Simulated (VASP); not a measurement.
Computed with PBE GGA, VASP's PBE PAW potentials (set 64) (plane waves; VASP).

A VASP calculation is set up with these files.

INCAR:
```
SYSTEM = ZnNi
PREC = Low
ENCUT = 400
EDIFF = 1E-6
NELM = 100
ALGO = Normal
LREAL = .FALSE.
LASPH = .TRUE.
ISMEAR = 1
SIGMA = 0.1
GGA = PE
LMAXMIX = 4
LWAVE = .FALSE.
LCHARG = .FALSE.
ISIF = 2
```

File KPOINTS:
```
Automatic mesh
0
Gamma
11 11 11
0 0 0
```

**POSCAR**
```
ZnNi
1
    2.8891300000     0.0000000000     0.0000000000
    0.0000000000     2.8891300000     0.0000000000
    0.0000000000     0.0000000000     2.8891300000
Zn Ni
1 1
Direct
  0.5000000000   0.5000000000   0.5000000000
  0.0000000000   0.0000000000   0.0000000000
```

POTCAR, in this order: Zn Ni (PBE.64 set). Program: vasp_std.

Output

OSZICAR:
```
       N       E                     dE             d eps       ncg     rms          rms(c)
DAV:   1     0.826620104882E+02    0.82662E+02   -0.93806E+03  1792   0.186E+03
DAV:   2    -0.564303259872E+01   -0.88305E+02   -0.86019E+02  1687   0.281E+02
DAV:   3    -0.790458204555E+01   -0.22615E+01   -0.22548E+01  2058   0.583E+01
DAV:   4    -0.792233408585E+01   -0.17752E-01   -0.17750E-01  2195   0.418E+00
DAV:   5    -0.792261111585E+01   -0.27703E-03   -0.27703E-03  2101   0.428E-01    0.981E+00
DAV:   6    -0.844342173077E+01   -0.52081E+00   -0.12971E+01  1789   0.662E+01    0.106E+01
DAV:   7    -0.709479648321E+01    0.13486E+01   -0.58668E+00  1849   0.695E+01    0.347E+00
DAV:   8    -0.708200380947E+01    0.12793E-01   -0.20863E-01  1881   0.706E+00    0.142E+00
DAV:   9    -0.707398682510E+01    0.80170E-02   -0.15267E-02  2066   0.184E+00    0.164E-01
DAV:  10    -0.707385918247E+01    0.12764E-03   -0.56469E-04  2315   0.393E-01    0.672E-02
DAV:  11    -0.707385595577E+01    0.32267E-05   -0.36425E-05  2223   0.899E-02    0.208E-02
DAV:  12    -0.707385515390E+01    0.80187E-06   -0.14578E-06  1585   0.130E-02
   1 F= -.70738552E+01 E0= -.70736684E+01  d E =-.560204E-03
```

OUTCAR:
```
------------------------ aborting loop because EDIFF is reached ----------------------------------------
  FORCE on cell =-STRESS in cart. coord.  units (eV):
  Direction    XX          YY          ZZ          XY          YZ          ZX
  --------------------------------------------------------------------------------------
  Total        0.1323614      0.1323614      0.1323614      0.0000000     -0.0000000      0.0000000
  in kB        8.7936790      8.7936790      8.7936790      0.0000000     -0.0000000      0.0000000
  external PRESSURE =       8.7936790 kB  Pullay stress =       0.0000000 kB
  volume of cell :       24.12
      direct lattice vectors                 reciprocal lattice vectors
     2.889130000  0.000000000  0.000000000     0.346124958  0.000000000  0.000000000
     0.000000000  2.889130000  0.000000000     0.000000000  0.346124958  0.000000000
     0.000000000  0.000000000  2.889130000     0.000000000  0.000000000  0.346124958
 POSITION                                       TOTAL-FORCE (eV/Angst)
 -----------------------------------------------------------------------------------
      1.44457      1.44457      1.44457         0.000000      0.000000      0.000000
      0.00000      0.00000      0.00000         0.000000      0.000000      0.000000
 -----------------------------------------------------------------------------------
    total drift:                                0.000000      0.000000      0.000000
  FREE ENERGIE OF THE ION-ELECTRON SYSTEM (eV)
  ---------------------------------------------------
  free  energy   TOTEN  =        -7.0738551539 eV

  energy  without entropy=       -7.0732949494  energy(sigma->0) =       -7.07366842
```
(Selected blocks of OUTCAR.)

The structure comes from a computed database's ZnNi entry (Pm-3m); how it stands against other phases isn't given here. The cell was not relaxed at this level. The run is one of a series of settings (PREC = Low against the base run), some of them coarse on purpose. The run is not spin-polarised, so no magnetic state was tried.
